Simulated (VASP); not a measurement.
# AlFeO5 (P1) in VASP: single point with r2SCAN

Aim: the single point of AlFeO5 with r2SCAN.

Everything below comes from runs of VASP 6.6.1. Logs are shortened: lines on timing, memory, paths and dates and some standing lists are left out, and cuts for length are marked.

## (1) Starting point

The typed cell holds 7 atoms: a = 3.271 Å, b = 4.752 Å, c = 4.775 Å, α = 84.43°, β = 107.60°, γ = 69.81°.

The cell was built by a generator and needn't be a form met in nature.

## (2) Single point, r2SCAN

File POSCAR:

```
AlFeO5
1.0
    0.0458320000      0.0538710000      3.2700710000
    3.5195070000     -2.7415880000      1.6359240000
    3.5357840000      2.8159720000     -1.5402140000
Fe Al O
1 1 5
Direct
    0.9373790000      0.9704710000      0.9542720000
    0.9513650000      0.5169450000      0.4925470000
    0.0001010000      0.7401910000      0.7448650000
    0.0556370000      0.2504480000      0.2883260000
    0.4849430000      0.5002930000      0.5116080000
    0.6780570000      0.7965620000      0.1946830000
    0.3493750000      0.2050700000      0.8236700000
```

File INCAR.step1:

```
PREC = Accurate
ENCUT = 520
ISMEAR = -5
SIGMA = 0.1
LREAL = F
LASPH = T
NELM = 100
LMAXMIX = 4
GGA = PE
ALGO = Normal
EDIFF = 1E-4
LWAVE = T
LCHARG = F
```

File INCAR.step2:

```
PREC = Accurate
ENCUT = 520
EDIFF = 1E-6
ISMEAR = -1
SIGMA = 0.1
LREAL = F
LASPH = T
NELM = 100
ALGO = Normal
ISIF = 2
LWAVE = F
LCHARG = F
LMAXMIX = 4
METAGGA = R2SCAN
LMIXTAU = T
LORBIT = 11
ISTART = 1
```

File KPOINTS:

```
Automatic mesh
0
Gamma
  6 4 4
  0 0 0.5
```

Potentials or basis: VASP PAW PBE potentials, release 64 (Fe, Al, O).

Started as:

```console
> cat potpaw_PBE.64/Fe/POTCAR potpaw_PBE.64/Al/POTCAR potpaw_PBE.64/O/POTCAR > POTCAR
> cp INCAR.step1 INCAR
> mpirun -np 1 vasp_std > vasp.out
> cp INCAR.step2 INCAR
> mpirun -np 1 vasp_std > vasp.out
```

OUTCAR:

```text
PREC = Accurate
   ENCUT = 520
   EDIFF = 1E-6
   ISMEAR = -1
   LREAL = F
   LASPH = T
   NELM = 100
   ISIF = 2
   METAGGA = R2SCAN
   LORBIT = 11
   ISTART = 1

 ion  position               nearest neighbor table
   1  0.937  0.970  0.954-   3 1.56   7 1.73   6 1.90   6 2.15   7 2.20   4 2.20   2 3.17   2 3.23

   2  0.951  0.517  0.493-   5 1.58   6 1.62   4 1.68   3 1.69   5 1.69   7 1.83   1 3.17   1 3.23

   3  0.000  0.740  0.745-   1 1.56   2 1.69
   4  0.056  0.250  0.288-   2 1.68   1 2.20
   5  0.485  0.500  0.512-   2 1.58   2 1.69
   6  0.678  0.797  0.195-   2 1.62   1 1.90   1 2.15
   7  0.349  0.205  0.824-   1 1.73   2 1.83   1 2.20

  LATTYP: Found a triclinic cell.
 ALAT       =     5.6125608063
 B/A-ratio  =     1.1405025294
 C/A-ratio  =     1.1807849658
 COS(alpha) =     0.0047865541
 COS(beta)  =     0.4365176441
 COS(gamma) =     0.8597632685

  Lattice vectors:

 A1 = (   0.0621090000,   5.6114310000,   0.0939330000)
 A2 = (   0.0162770000,   5.5575600000,  -3.1761380000)
 A3 = (  -3.4278430000,   2.8493300000,   4.9042180000)

Analysis of symmetry for initial positions (statically):
=====================================================================
 Subroutine PRICEL returns:
 Original cell was already a primitive cell.

 Routine SETGRP: Setting up the symmetry group for a
 triclinic supercell.

 Subroutine GETGRP returns: Found  1 space group operations
 (whereof  1 operations were pure point group operations)
 out of a pool of  2 trial point group operations.

The static configuration has the point symmetry C_1 .

Analysis of symmetry for dynamics (positions and initial velocities):
=====================================================================
 Subroutine PRICEL returns:
 Original cell was already a primitive cell.

 Routine SETGRP: Setting up the symmetry group for a
 triclinic supercell.

 Subroutine GETGRP returns: Found  1 space group operations
 (whereof  1 operations were pure point group operations)
 out of a pool of  2 trial point group operations.

The dynamic configuration has the point symmetry C_1 .

 Subroutine INISYM returns: Found  1 space group operations
 (whereof  1 operations are pure point group operations),
 and found     1 'primitive' translations

----------------------------------------------------------------------------------------

                                     Primitive cell

  volume of cell :      64.6941

  direct lattice vectors                    reciprocal lattice vectors
     0.045832000  0.053871000  3.270071000    -0.005936922  0.173200717  0.303033667
     3.519507000 -2.741588000  1.635924000     0.143620492 -0.179813188  0.000949307
     3.535784000  2.815972000 -1.540214000     0.139940328  0.176740332 -0.004872960

  length of vectors
     3.270835826  4.751787203  4.775324697     0.349089013  0.230131548  0.225486554

  position of ions in fractional coordinates (direct lattice)
     0.937379000  0.970471000  0.954272000
     0.951365000  0.516945000  0.492547000
     0.000101000  0.740191000  0.744865000
     0.055637000  0.250448000  0.288326000
     0.484943000  0.500293000  0.511608000
     0.678057000  0.796562000  0.194683000
     0.349375000  0.205070000  0.823670000

  ion indices of the primitive-cell ions
   primitive index   ion index
                 1           1
                 2           2
                 3           3
                 4           4
                 5           5
                 6           6
                 7           7

----------------------------------------------------------------------------------------

 KPOINTS: Automatic mesh

Automatic generation of k-mesh.
 Grid dimensions read from file:
 generate k-points for:    6    4    4

 Generating k-lattice:

  Cartesian coordinates                     Fractional coordinates (reciprocal lattice)
    -0.000989487  0.028866786  0.050505611     0.166666667  0.000000000 -0.000000000
     0.035905123 -0.044953297  0.000237327     0.000000000  0.250000000  0.000000000
     0.034985082  0.044185083 -0.001218240     0.000000000  0.000000000  0.250000000

  Length of vectors
     0.058181502  0.057532887  0.056371639

  Shift w.r.t. Gamma in fractional coordinates (k-lattice)
     0.000000000  0.000000000  0.500000000

 Subroutine IBZKPT returns following result:
 ===========================================

 Found     48 irreducible k-points:

 Following reciprocal coordinates:
            Coordinates               Weight
 -0.000000  0.000000  0.125000      2.000000
  0.166667  0.000000  0.125000      2.000000
  0.333333 -0.000000  0.125000      2.000000
  0.500000  0.000000  0.125000      2.000000
 -0.333333  0.000000  0.125000      2.000000
 -0.166667  0.000000  0.125000      2.000000
[... 16 lines left out ...]
 -0.333333 -0.250000  0.125000      2.000000
 -0.166667 -0.250000  0.125000      2.000000
 [... further k-points ...]
   k-points           NKPTS =     48   k-points in BZ     NKDIM =     48   number of bands    NBANDS=     24
   number of dos      NEDOS =    301   number of ions     NIONS =      7
   total plane-waves  NPLWV =  31104
   dimension x,y,z NGX =    24 NGY =   36 NGZ =   36
   dimension x,y,z NGXF=    48 NGYF=   72 NGZF=   72
   ions per type =               1   1   5
   NGX,Y,Z   is equivalent  to a cutoff of  12.20, 12.59, 12.53 a.u.
   NGXF,Y,Z  is equivalent  to a cutoff of  24.40, 25.19, 25.07 a.u.
 SYSTEM =  unknown system
   PREC   = accura    normal or accurate (medium, high low for compatibility)
   ISTART =      1    job   : 0-new  1-cont  2-samecut
   ICHARG =      0    charge: 1-file 2-atom 10-const
   ISPIN  =      1    spin polarized calculation?
   LNONCOLLINEAR =      F non collinear calculations
   LSORBIT =      F    spin-orbit coupling
   LASPH  =      T    aspherical Exc in radial PAW
   ENCUT  =  520.0 eV  38.22 Ry    6.18 a.u.   6.08  8.84  8.88*2*pi/ulx,y,z
   NELM   =    100;   NELMIN=  2; NELMDL=  0     # of ELM steps
   EDIFF  = 0.1E-05   stopping-criterion for ELM
   LREAL  =      F    real-space projection
   EDIFFG = 0.1E-04   stopping-criterion for IOM
   NSW    =      0    number of steps for IOM
   IBRION =     -1    ionic relax: 0-MD 1-quasi-New 2-CG
   NFREE  =      0    steps in history (QN), initial steepest desc. (CG)
   ISIF   =      2    stress and relaxation
   ISYM   =      2    0-nonsym 1-usesym 2-fastsym
   POTIM  = 0.5000    time-step for ionic-motion
   TEBEG  =    0.0;   TEEND  =   0.0 temperature during run
   PSTRESS=    0.0 pullay stress
   NELECT =      41.0000    total number of electrons
   NUPDOWN=      -1.0000    fix difference up-down
   EMIN   =  10.00;   EMAX   =-10.00  energy-range for DOS
   EFERMI =   0.00;   METHOD = LEGACY
   ISMEAR =    -1;   SIGMA  =   0.10  broadening in eV -4-tet -1-fermi 0-gaus
   EFERMI_NEDOS =   21; number of points for ismear=-14 and -15
   IALGO  =     38    algorithm
   IMIX   =      4    mixing-type and parameters
     AMIX     =   0.40;   BMIX     =  1.00
     AMIX_MAG =   1.60;   BMIX_MAG =  1.00
  volume/ion in A,a.u.               =       9.24        62.37
  Fermi-wavevector in a.u.,A,eV,Ry     =   1.406202  2.657337 26.904233  1.977405
  Thomas-Fermi vector in A             =   2.528587
   LORBIT       =     11    0 simple, 1 ext, 2 COOP (PROOUT), +10 PAW based schemes
   METAGGA = R2SCAN    functional components
   LHFCALC =     F    Hartree Fock is set to
   AEXX    =    0.0000 exact exchange contribution
   IVDW    =     0    specifies the selected vdW correction
   LEPSILON=     F    determine dielectric tensor
   LRPA    =     F    only Hartree local field effects (RPA)
 non-spin polarized calculation
  energy-cutoff  :      520.00
  volume of cell :       64.69
 maximum number of plane-waves:      1761
   NGX = 13   NGY = 17   NGZ = 17

 number of electron      40.9999992 magnetization

 Free energy of the ion-electron system (eV)
  ---------------------------------------------------
  ext. energy  EPLUGINS =         0.00000000
  ---------------------------------------------------
  free energy    TOTEN  =       -55.07518513 eV

  energy without entropy =      -54.87885644  energy(sigma->0) =      -54.97702078

 E-fermi :   2.8058     XC(G=0): -11.8967

 val. band max:        2.7955086691   @ k =   0.3333  -0.2500   0.1250
 cond. band min:       2.8084587358   @ k =   0.3333   0.5000   0.3750
 fundamental gap:      0.0129500667
 Fermi energy:         2.8057624260

 k-point     1 :      -0.0000    0.0000    0.1250
  band No.  band energies     occupation
      1     -18.6044      2.00000
      2     -16.7975      2.00000
      3     -16.0449      2.00000
      4     -15.2694      2.00000
      5     -14.4757      2.00000
      6      -4.6421      2.00000
[... 16 lines left out ...]
     23       3.3483      0.00876
     24       4.9255      0.00000

 k-point     2 :       0.1667    0.0000    0.1250
  band No.  band energies     occupation
      1     -18.3391      2.00000
      2     -16.7765      2.00000
      3     -16.3171      2.00000
      4     -15.1174      2.00000
      5     -14.5436      2.00000
      6      -4.7238      2.00000
[... 16 lines left out ...]
     23       3.3764      0.00663
     24       4.8468      0.00000
[... 565 lines left out ...]
     23       3.5601      0.00106
     24       4.7629      0.00000

 k-point    24 :      -0.1667   -0.2500    0.1250
  band No.  band energies     occupation
      1     -18.3841      2.00000
      2     -16.7730      2.00000
      3     -16.2423      2.00000
      4     -15.1379      2.00000
      5     -14.5206      2.00000
      6      -4.9280      2.00000
[... 16 lines left out ...]
     23       3.4194      0.00432
     24       4.9624      0.00000

 [... further k-points ...]
[... 5 lines left out ...]
  --------------------------------------------------------------------------------------
  -------------------------------------------------------------------------------------
  Total       14.6730305     17.6314574      9.7278349     -0.4046833     -0.8119016     -1.7256350
  in kB      363.3838299    436.6505288    240.9139615    -10.0221548    -20.1070881    -42.7360839
  external PRESSURE =     346.9827734 kB  Pullay stress =       0.0000000 kB

 VOLUME and BASIS-vectors are now :
 -----------------------------------------------------------------------------
  energy-cutoff  :      520.00
  volume of cell :       64.69
      direct lattice vectors                 reciprocal lattice vectors
     0.045832000  0.053871000  3.270071000    -0.005936922  0.173200717  0.303033667
     3.519507000 -2.741588000  1.635924000     0.143620492 -0.179813188  0.000949307
     3.535784000  2.815972000 -1.540214000     0.139940328  0.176740332 -0.004872960

 POSITION                                       TOTAL-FORCE (eV/Angst)
 -----------------------------------------------------------------------------------
      6.83264      0.07707      3.18313         5.891596      1.644614     -0.290500
      3.60453      0.02100      3.19809        -0.846335      3.084155      3.209765
      5.23879      0.06823      0.06397         1.584501     -0.258644      0.174479
      1.90346      0.12829      0.14757        -5.302052      0.116551     -0.258599
      3.59195      0.09520      1.61625         0.211541      0.172756     -2.382610
      3.52294     -1.59910      3.22056        -0.867741     -6.251856      0.413984
      3.65008      1.77604      0.20933        -0.671509      1.492425     -0.866520
 -----------------------------------------------------------------------------------
    total drift:                               -0.000200      0.000516     -0.000452

  FREE ENERGIE OF THE ION-ELECTRON SYSTEM (eV)
  ---------------------------------------------------
  free  energy   TOTEN  =       -55.0751851310 eV

  energy  without entropy=      -54.8788564373  energy(sigma->0) =      -54.97702078

 total charge

# of ion       s       p       d       tot
------------------------------------------
    1        0.507   0.790   6.286   7.583
    2        0.408   0.675   0.000   1.083
    3        1.619   3.457   0.000   5.076
    4        1.607   3.308   0.000   4.915
    5        1.614   3.557   0.000   5.171
    6        1.603   3.447   0.000   5.050
    7        1.609   3.373   0.000   4.982
--------------------------------------------------
tot          8.966  18.607   6.286  33.859
```

Run time: 2.2 min. Hardware: 1 thread of Intel Xeon 6975P-C (Granite Rapids), shared host; peak memory 0.22 GiB.

Results:

```
Free energy                                           : -55.0752 eV
Pressure                                              : 34.7 GPa
Largest force                                         : 6.325 eV/Å
Band gap on the k mesh                                : none (metal or under the smearing width)
Valence electrons inside the program's atomic spheres : Fe 7.58; Al 1.08; O 5.08, 4.92, 5.17, 5.05, 4.98
```

Forces in eV/Å, atoms in the order of the input:
```
Fe   5.892  1.645 -0.290
Al  -0.846  3.084  3.210
O    1.585 -0.259  0.174
O   -5.302  0.117 -0.259
O    0.212  0.173 -2.383
O   -0.868 -6.252  0.414
O   -0.672  1.492 -0.867
```

Levels at points of the mesh, in eV from the Fermi level:
```tsv
k point	band 18	band 19	band 20	band 21	band 22	band 23	band 24
(0.00, 0.00, 0.12)	-0.77	-0.40	-0.26	0.16	0.50	0.54	2.12
```

Caveat: the k mesh is coarse (spacing up to 0.37 Å⁻¹), so the values aren't converged; the pressure on the cell as given is tens of GPa; the PAW data sets were made with another functional, which shifts forces and pressure a little; an odd number of electrons without spin polarisation forces a metal; a magnetic or distorted state may lie lower; the run has no spin polarisation; semilocal functionals often make such compounds metallic where correlation or magnetic order opens a gap, which also shifts bond lengths. With open d or f shells a metallic result of r2SCAN can be an artefact of self-interaction; +U or a hybrid may open a gap.
